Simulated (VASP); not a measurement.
Output of a VASP run:

OSZICAR:
```
...
DAV:   8    -0.215480816041E+02    0.19619E-06   -0.21321E-06   862   0.117E-02
   2 F= -.21548082E+02 E0= -.21548082E+02  d E =-.200051E-02
       N       E                     dE             d eps       ncg     rms          rms(c)
DAV:   1    -0.215483082931E+02   -0.22649E-03   -0.40215E-03  1872   0.870E-01    0.116E-01
DAV:   2    -0.215481068461E+02    0.20145E-03   -0.78493E-04  1859   0.309E-01    0.330E-02
DAV:   3    -0.215480921244E+02    0.14722E-04   -0.21134E-05  1664   0.159E-01    0.183E-02
DAV:   4    -0.215480870472E+02    0.50773E-05   -0.56638E-06  1629   0.559E-02    0.443E-03
DAV:   5    -0.215480871715E+02   -0.12431E-06   -0.57939E-06  1330   0.292E-02
   3 F= -.21548087E+02 E0= -.21548087E+02  d E =-.200608E-02
       N       E                     dE             d eps       ncg     rms          rms(c)
DAV:   1    -0.215489366655E+02   -0.84962E-03   -0.16004E-02  1864   0.175E+00    0.232E-01
DAV:   2    -0.215481283418E+02    0.80832E-03   -0.31511E-03  1867   0.632E-01    0.661E-02
DAV:   3    -0.215480693243E+02    0.59017E-04   -0.85667E-05  1664   0.319E-01    0.365E-02
DAV:   4    -0.215480504312E+02    0.18893E-04   -0.30422E-05  2366   0.112E-01    0.860E-03
DAV:   5    -0.215480504507E+02   -0.19486E-07   -0.13464E-05  1495   0.414E-02    0.263E-03
DAV:   6    -0.215480504128E+02    0.37905E-07   -0.42143E-07   744   0.180E-02
   4 F= -.21548050E+02 E0= -.21548050E+02  d E =-.196932E-02
       N       E                     dE             d eps       ncg     rms          rms(c)
DAV:   1    -0.215485441001E+02   -0.49365E-03   -0.84020E-03  1872   0.127E+00    0.168E-01
DAV:   2    -0.215481228402E+02    0.42126E-03   -0.16582E-03  1866   0.455E-01    0.476E-02
DAV:   3    -0.215480920650E+02    0.30775E-04   -0.44641E-05  1664   0.231E-01    0.264E-02
DAV:   4    -0.215480828978E+02    0.91672E-05   -0.15494E-05  2174   0.806E-02    0.621E-03
DAV:   5    -0.215480832513E+02   -0.35349E-06   -0.75580E-06  1397   0.319E-02
   5 F= -.21548083E+02 E0= -.21548083E+02  d E =-.200216E-02
       N       E                     dE             d eps       ncg     rms          rms(c)
DAV:   1    -0.215489073675E+02   -0.82447E-03   -0.16885E-01  1488   0.322E+00    0.253E-01
DAV:   2    -0.215488300250E+02    0.77342E-04   -0.74386E-03  1733   0.795E-01    0.132E-01
DAV:   3    -0.215485617449E+02    0.26828E-03   -0.16774E-04  2262   0.202E-01    0.520E-02
DAV:   4    -0.215485230098E+02    0.38735E-04   -0.10704E-04  2151   0.119E-01    0.776E-03
DAV:   5    -0.215485253190E+02   -0.23093E-05   -0.25814E-05  1509   0.568E-02    0.457E-03
DAV:   6    -0.215485253789E+02   -0.59856E-07   -0.10954E-06   765   0.220E-02
   6 F= -.21548525E+02 E0= -.21548525E+02  d E =-.442128E-03
       N       E                     dE             d eps       ncg     rms          rms(c)
DAV:   1    -0.215496400513E+02   -0.11147E-02   -0.32745E-01  1488   0.448E+00    0.353E-01
DAV:   2    -0.215494817404E+02    0.15831E-03   -0.14365E-02  1733   0.111E+00    0.184E-01
DAV:   3    -0.215489597054E+02    0.52203E-03   -0.33190E-04  2246   0.282E-01    0.718E-02
DAV:   4    -0.215488859284E+02    0.73777E-04   -0.20818E-04  2128   0.165E-01    0.108E-02
DAV:   5    -0.215488905571E+02   -0.46287E-05   -0.49620E-05  1530   0.777E-02    0.644E-03
DAV:   6    -0.215488907139E+02   -0.15680E-06   -0.22180E-06  1202   0.304E-02
   7 F= -.21548891E+02 E0= -.21548891E+02  d E =-.807463E-03
```

OUTCAR:
```
------------------------ aborting loop because EDIFF is reached ----------------------------------------
  FORCE on cell =-STRESS in cart. coord.  units (eV):
  Direction    XX          YY          ZZ          XY          YZ          ZX
  --------------------------------------------------------------------------------------
  Total       -0.0217327     -0.0217327     -0.0939461      0.0000000      0.0000000      0.0000000
  in kB       -0.4513773     -0.4513773     -1.9512164      0.0000000      0.0000000      0.0000000
  external PRESSURE =      -0.9513237 kB  Pullay stress =       0.0000000 kB
  volume of cell :       77.14
      direct lattice vectors                 reciprocal lattice vectors
     4.891881858  0.000000000  0.000000000     0.204420309  0.000000000  0.000000000
     0.000000000  4.891881858  0.000000000    -0.000000000  0.204420309  0.000000000
     0.000000000  0.000000000  3.223533020     0.000000000  0.000000000  0.310218631
 POSITION                                       TOTAL-FORCE (eV/Angst)
 -----------------------------------------------------------------------------------
      0.00000      0.00000      0.00000         0.000000      0.000000     -0.000000
      2.44594      2.44594      1.61177         0.000000      0.000000     -0.000000
      1.49232      1.49232      0.00000         0.007372      0.007372     -0.000000
      3.93826      0.95362      1.61177         0.007372     -0.007372     -0.000000
      0.95362      3.93826      1.61177        -0.007372      0.007372     -0.000000
      3.39957      3.39957      0.00000        -0.007372     -0.007372      0.000000
 -----------------------------------------------------------------------------------
    total drift:                                0.000000      0.000000     -0.000000
  FREE ENERGIE OF THE ION-ELECTRON SYSTEM (eV)
  ---------------------------------------------------
  free  energy   TOTEN  =       -21.5488907139 eV

  energy  without entropy=      -21.5488907139  energy(sigma->0) =      -21.54889071

 reached required accuracy - stopping structural energy minimisation
```
(Selected blocks of OUTCAR.)

### POSCAR
```
ZnF2
1
    4.8629539959     0.0000000000     0.0000000000
    0.0000000000     4.8629539959     0.0000000000
    0.0000000000     0.0000000000     3.2246554381
Zn F
2 4
Direct
  0.0000000000   0.0000000000   0.0000000000
  0.5000000000   0.5000000000   0.5000000000
  0.3041979083   0.3041979083   1.0000000000
  0.8041979083   0.1958020917   0.5000000000
  0.1958020917   0.8041979083   0.5000000000
  0.6958020917   0.6958020917   0.0000000000
```

Write an INCAR and KPOINTS that could have produced this output.

One answer among several that fit: the input of the run itself, RPBE GGA, plane waves, VASP's PBE PAW potentials (set 64).

### KPOINTS
```
Automatic mesh
0
Gamma
4 4 6
0 0 0
```

**INCAR**
```
SYSTEM=ZnF2
PREC=Accurate; ENCUT=520; LREAL=.FALSE.
LASPH=.TRUE.
EDIFF=1E-6; NELM=100; ALGO=Normal
LMAXMIX=4
ISMEAR=0; SIGMA=0.05
GGA=RP
IBRION=2; NSW=60; ISIF=3
EDIFFG=-0.02
LWAVE=.FALSE.; LCHARG=.FALSE.
```

POTCAR, in this order: Zn F (PBE.64 set). Program: vasp_std.

The compound is ZnF2 in the rutile structure. This run relaxes it. Symmetry was kept, so distortions that lower it aren't found. The start is the result of an earlier pass.
